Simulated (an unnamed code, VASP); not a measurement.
# Cross-check of BHNCl (H-BN-Cl chair bilayer, AA) between VASP and the unnamed code, part 2 of 2

One calculation is typed for both programs; each brings its own data sets and cutoff. How far apart do they land?  The structure shown is the end of the unnamed-code relaxation below.

VASP 6.6.1 and the unnamed code.

So far: The starting structure; the unnamed code: relaxation, PBE with D3(BJ).

### Step 3. VASP: single point, PBE with D3(BJ)

Level of this step: PBE with D3(BJ); plane waves and PAW (Cl, N, B, H) (VASP).

The same cell, functional, mesh and smearing now go to VASP, with its own data sets and cutoff.

Lines of VASP's logs that name or quote its potential files are left out.

File INCAR:

```
SYSTEM = BHNCl
PREC = Accurate
ENCUT = 520
EDIFF = 1E-06
NELM = 120
ISMEAR = -1
SIGMA = 0.05
LREAL = .FALSE.
ALGO = Normal
GGA = PE
IVDW = 12
NBANDS = 24
LORBIT = 11
LWAVE = .FALSE.
LCHARG = .FALSE.
ISIF = 2
LDIPOL = .TRUE.
IDIPOL = 3
DIPOL = 0.5 0.5 0.503
LVHAR = .TRUE.
LASPH = .TRUE.
GGA_COMPAT = .FALSE.
NELMDL = -8
KPAR = 2
```

File POSCAR:

```
BHNCl
1.0
    2.7940046089      0.0000000000      0.0000000000
   -1.3970023045      2.4196789696      0.0000000000
    0.0000000000      0.0000000000     49.9933333308
Cl N B H
2 2 2 2
Direct
    0.6666666667      0.3333333333      0.4077461359
    0.6666666667      0.3333333333      0.5225434407
    0.6666666667      0.3333333333      0.4438317980
    0.6666666667      0.3333333333      0.5585799185
    0.3333333333      0.6666666667      0.4531655123
    0.3333333333      0.6666666667      0.5680167846
    0.3333333333      0.6666666667      0.4772627170
    0.3333333333      0.6666666667      0.5920567867
```

File KPOINTS:

```
Automatic mesh
0
Gamma
12 12 1
0 0 0
```

The projector-augmented-wave data sets are Cl, N, B and H (PBE family, release 64).

Launch:

```
$ mpirun -np 2 vasp_std
```

Numbers of over 12 decimals in the logs are rounded to 6 here.

The program printed:

```text
[banner, memory and clock lines left out]
running    2 mpi-ranks, on    1 nodes
 distrk:  each k-point on    1 cores,    2 groups
 distr:  one band on    1 cores,    1 groups

 POSCAR found type information on POSCAR ClN B H
 POSCAR found :  4 types and       8 ions
 LDA part: xc-table for (Slater+PW92), standard interpolation
 POSCAR, INCAR and KPOINTS ok, starting setup
 FFT: planning ... GRIDC
 FFT: planning ... GRID_SOFT
 FFT: planning ... GRID
 WAVECAR not read
 entering main loop
       N       E                     dE             d eps       ncg     rms          rms(c)
DAV:   1     0.299033837097E+03    0.29903E+03   -0.11238E+04   952   0.988E+02
DAV:   2     0.552878620738E+01   -0.29351E+03   -0.27075E+03  1472   0.211E+02
DAV:   3    -0.399379813719E+02   -0.45467E+02   -0.44585E+02  1208   0.102E+02
DAV:   4    -0.415050117387E+02   -0.15670E+01   -0.15435E+01  1272   0.225E+01
DAV:   5    -0.415495813868E+02   -0.44570E-01   -0.44526E-01  1216   0.353E+00
DAV:   6    -0.415512231393E+02   -0.16418E-02   -0.16410E-02  1320   0.705E-01
DAV:   7    -0.415512834193E+02   -0.60280E-04   -0.60269E-04  1232   0.119E-01
DAV:   8    -0.415512858940E+02   -0.24747E-05   -0.24743E-05  1232   0.242E-02    0.193E+01
DAV:   9    -0.398315155886E+02    0.17198E+01   -0.13424E+00  1192   0.142E+01    0.107E+01
DAV:  10    -0.394646440688E+02    0.36687E+00   -0.27526E+00  1208   0.953E+00    0.349E+00
DAV:  11    -0.394453748055E+02    0.19269E-01   -0.39894E-01  1208   0.428E+00    0.110E+00
DAV:  12    -0.394262742319E+02    0.19101E-01   -0.55394E-02  1216   0.181E+00    0.459E-01
DAV:  13    -0.394252897380E+02    0.98449E-03   -0.16650E-02  1160   0.827E-01    0.226E-01
DAV:  14    -0.394246053145E+02    0.68442E-03   -0.27352E-03  1168   0.345E-01    0.114E-01
[...]
DAV:  22    -0.394248696197E+02   -0.53682E-04   -0.21216E-06   944   0.661E-03    0.189E-03
DAV:  23    -0.394249074884E+02   -0.37869E-04   -0.17462E-06   888   0.488E-03    0.155E-03
DAV:  24    -0.394249254456E+02   -0.17957E-04   -0.53743E-07   896   0.238E-03    0.868E-04
DAV:  25    -0.394249389466E+02   -0.13501E-04   -0.57781E-07   800   0.174E-03    0.379E-04
DAV:  26    -0.394249435812E+02   -0.46346E-05   -0.14855E-07   856   0.100E-03    0.371E-04
DAV:  27    -0.394249476016E+02   -0.40204E-05   -0.17251E-07   792   0.725E-04    0.140E-04
DAV:  28    -0.394249490817E+02   -0.14802E-05   -0.51777E-08   816   0.451E-04    0.107E-04
DAV:  29    -0.394249498988E+02   -0.81708E-06   -0.28541E-08   800   0.372E-04
   1 F= -.40495050E+02 E0= -.40493257E+02  d E =-.358751E-02
```

Parts of OUTCAR (step 3):

```text
ion  position               nearest neighbor table
   1  0.667  0.333  0.408-   3 1.80
   2  0.667  0.333  0.523-   4 1.80
   3  0.667  0.333  0.444-   5 1.68   5 1.68   5 1.68   1 1.80
   4  0.667  0.333  0.559-   6 1.68   6 1.68   6 1.68   2 1.80
   5  0.333  0.667  0.453-   7 1.20   3 1.68   3 1.68   3 1.68
   6  0.333  0.667  0.568-   8 1.20   4 1.68   4 1.68   4 1.68
   7  0.333  0.667  0.477-   5 1.20
   8  0.333  0.667  0.592-   6 1.20

  LATTYP: Found a hexagonal cell.
 ALAT       =     2.7940046089
 C/A-ratio  =    17.8930747543

 Subroutine GETGRP returns: Found  6 space group operations
 (whereof  6 operations were pure point group operations)

The static configuration has the point symmetry C_3v.

 Found     19 irreducible k-points:

   k-points           NKPTS =     19   k-points in BZ     NKDIM =     19   number of bands    NBANDS=     24

   dimension x,y,z NGX =    24 NGY =   24 NGZ =  378
   dimension x,y,z NGXF=    48 NGYF=   48 NGZF=  756

   ENCUT  =  520.0 eV  38.22 Ry    6.18 a.u.   5.19  5.19 92.95*2*pi/ulx,y,z

   NELECT =      32.0000    total number of electrons

 k-points in reciprocal lattice and weights: Automatic mesh
   0.00000000  0.00000000  0.00000000       0.007
   0.08333333  0.00000000  0.00000000       0.042
   0.16666667  0.00000000  0.00000000       0.042
   0.25000000  0.00000000  0.00000000       0.042
   0.33333333  0.00000000  0.00000000       0.042
   0.41666667  0.00000000  0.00000000       0.042
   0.50000000  0.00000000  0.00000000       0.021
   0.08333333  0.08333333  0.00000000       0.042
   0.16666667  0.08333333  0.00000000       0.083
[...]
0.33333333  0.25000000  0.00000000       0.083
   0.33333333  0.33333333  0.00000000       0.014

 dipolmoment           0.000000      0.000000      0.040006 electrons x Angstroem

 average (electrostatic) potential at core
       1 -98.6567       2 -98.3719       3 -73.6471       4 -73.2114       5 -36.2110
       6 -35.7469       7 -38.9707       8 -38.4188

 E-fermi :  -1.5146

 k-point     1 :       0.0000    0.0000    0.0000
  band No.  band energies     occupation
    ...
     13      -1.8432      1.99721
     14      -1.8432      1.99721
     15      -1.5361      1.21207
     16      -1.5361      1.21207
     17      -1.5195      1.04911
     18      -0.3936      0.00000
     19       1.4315      0.00000
     20       1.4485      0.00000
     21       1.6871      0.00000
     22       1.8534      0.00000
    ...

 k-point     2 :       0.0833    0.0000    0.0000
  band No.  band energies     occupation
    ...
     12      -6.2349      2.00000
     13      -2.4506      2.00000
     14      -2.1344      1.99999
     15      -1.9744      1.99980
     16      -1.6676      1.91056
     17      -1.3936      0.16349
     18      -0.3053      0.00000
     19       1.6158      0.00000
     20       1.8588      0.00000
     21       1.8683      0.00000
    ...

 k-point     3 :       0.1667    0.0000    0.0000
  band No.  band energies     occupation
    ...
     12      -6.1948      2.00000
     13      -3.7388      2.00000
     14      -3.4249      2.00000
     15      -2.3097      2.00000
     16      -2.0037      1.99989
     17      -1.2014      0.00380
     18      -0.2259      0.00000
     19       2.1140      0.00000
     20       2.3492      0.00000
     21       2.4049      0.00000
    ...

 Edisp (eV)   -1.07010

  Total      -0.11481    -0.11481    -0.47080     0.00000     0.00000     0.00000
  in kB      -0.54427    -0.54427    -2.23178     0.00000     0.00000     0.00000
  external pressure =       -1.11 kB  Pullay stress =        0.00 kB

  energy-cutoff  :      520.00
  volume of cell :      337.98
      direct lattice vectors                 reciprocal lattice vectors
     2.794004609  0.000000000  0.000000000     0.357909216  0.206638982  0.000000000
    -1.397002304  2.419678970  0.000000000     0.000000000  0.413277965  0.000000000
     0.000000000  0.000000000 49.993333331     0.000000000  0.000000000  0.020002667

 POSITION                                       TOTAL-FORCE (eV/Angst)
 -----------------------------------------------------------------------------------
      1.39700      0.80656     20.38459        -0.000000     -0.000000      0.109776
      1.39700      0.80656     26.12369         0.000000     -0.000000      0.111448
      1.39700      0.80656     22.18863         0.000000      0.000000     -0.111966
      1.39700      0.80656     27.92527         0.000000      0.000000     -0.111162
     -0.00000      1.61312     22.65525         0.000000      0.000000     -0.004524
     -0.00000      1.61312     28.39705        -0.000000     -0.000000     -0.007273
     -0.00000      1.61312     23.85995         0.000000     -0.000000      0.005353
     -0.00000      1.61312     29.59889         0.000000     -0.000000      0.008349
 -----------------------------------------------------------------------------------
    total drift:                               -0.000000     -0.000000      0.000350

  FREE ENERGIE OF THE ION-ELECTRON SYSTEM (eV)
  ---------------------------------------------------
  free  energy   TOTEN  =       -40.4950504395 eV

  energy  without entropy=      -40.4914629305  energy(sigma->0) =      -40.49325668

 vacuum level on the upper side and lower side of the slab         2.630         1.559

 total charge
# of ion       s       p       d       tot
------------------------------------------
    1        1.626   3.485   0.000   5.111
    2        1.628   3.478   0.000   5.105
    3        1.226   2.459   0.000   3.685
    4        1.226   2.459   0.000   3.685
    5        0.643   1.185   0.000   1.828
    6        0.644   1.184   0.000   1.828
    7        0.618   0.022   0.000   0.640
    8        0.620   0.021   0.000   0.642
--------------------------------------------------
tot          8.231  14.292   0.000  22.524

[... 3 further parts left out ...]
```

### Step 4. Side by side

Known differences besides the PAW data sets themselves: the unnamed code cuts the interaction across the vacuum, VASP repeats the sheet with a dipole correction; the cutoff is 420 eV in the unnamed code and 520 eV in VASP. Total energies have different zeros and are not compared.

Forces (eV/Å; atoms numbered as in POSCAR):

| atom | unnamed code x, y, z | VASP x, y, z |
| --- | --- | --- |
| Cl1 | 0.000, 0.000, 0.000 | 0.000, 0.000, 0.110 |
| Cl2 | 0.000, 0.000, -0.001 | 0.000, 0.000, 0.111 |
| N3 | 0.000, 0.000, 0.001 | 0.000, 0.000, -0.112 |
| N4 | 0.000, 0.000, 0.000 | 0.000, 0.000, -0.111 |
| B5 | 0.000, 0.000, -0.001 | 0.000, 0.000, -0.005 |
| B6 | 0.000, 0.000, 0.001 | 0.000, 0.000, -0.007 |
| H7 | 0.000, 0.000, 0.000 | 0.000, 0.000, 0.005 |
| H8 | 0.000, 0.000, 0.000 | 0.000, 0.000, 0.008 |

The forces differ by 46 meV/Å r.m.s., which is 100.3 % of the r.m.s. force of 0.05 eV/Å (both taken over all components).

### Step 5. Summary of results

| Property | Result |
| --- | --- |
| r.m.s. force difference (single point, PBE with D3(BJ)) | 46 meV/Å |

**Reading.** The r.m.s. force difference is 46 meV/Å (single point, PBE with D3(BJ)), beyond the 12 meV/Å picked in this series as the mark of a large difference. No further run was made for the single point, PBE with D3(BJ) pair, so its cause stays open. How closely two codes agree says nothing of how well the functional describes the real material.

[Lines on the potential files, build, host, timing and source positions are cut from VASP's logs without a mark.]

[Logs are printed without paths, hosts, clocks, repeated set-up lines and the standing remarks that a program may print on its own settings, such as how far it seeks lower states.]

[Hosts, paths, dates, database ids (printed as entryN), source tags and the programs' standing remarks are cut or masked in the printed files.]
